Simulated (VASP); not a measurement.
Consider the following.

```
CELL_PARAMETERS angstrom
     -3.02013     3.02013     3.02013
      3.02013    -3.02013     3.02013
      3.02013     3.02013    -3.02013
ATOMIC_POSITIONS crystal
  Cs 0.00000 0.00000 0.00000
```

Level of theory: vdW-DF-cx, VASP's PBE PAW potentials (set 64) (plane waves; VASP). Settings: 520 eV cut-off, 10×10×10 Γ-centred mesh, tetrahedra with Blöchl corrections, potentials Cs_sv, 8 bands (four of them the 5s and 5p semicore bands). With so few bands, the upper part of the empty states lacks the contribution of higher bands, and the density of states falls off at the top of the range for that reason alone.

Unless said otherwise, spin-orbit coupling is left out, though it shifts the bands of the heavy elements here.

Task: Tabulate the total density of states (states/eV per cell) against energy (eV; zero at the valence-band maximum or, without a gap, the Fermi level).

Result: 
```csv
E (eV),DOS (states/eV)
-9.93,0.00
-9.73,0.00
-9.44,0.00
-9.24,0.00
-9.05,0.00
-8.75,0.00
-8.56,0.00
-8.36,0.00
-8.16,0.00
-7.87,0.00
-7.67,0.00
-7.48,0.00
-7.18,0.00
-6.99,0.00
-6.79,0.00
-6.50,0.00
-6.30,0.00
-6.11,0.00
-5.91,0.00
-5.62,0.00
-5.42,0.00
-5.22,0.00
-4.93,0.00
-4.73,0.00
-4.54,0.00
-4.24,0.00
-4.05,0.00
-3.85,0.00
-3.56,0.00
-3.36,0.00
-3.16,0.00
-2.97,0.00
-2.67,0.00
-2.48,0.00
-2.28,0.00
-1.99,0.00
-1.79,0.00
-1.59,0.15
-1.30,0.31
-1.10,0.42
-0.91,0.51
-0.61,0.68
-0.42,0.81
-0.22,1.00
-0.03,1.42
0.27,1.41
0.46,1.45
0.66,1.10
0.95,4.40
1.15,2.56
1.35,2.36
1.64,3.04
1.84,2.57
2.03,2.05
2.23,1.19
2.52,1.46
2.72,1.96
2.92,2.00
3.21,2.95
3.41,0.78
```
Within 2 eV below the Fermi level the largest weight inside VASP's projection spheres is Cs s, then Cs p.

The compound is Cs in the bcc structure. It was relaxed first.
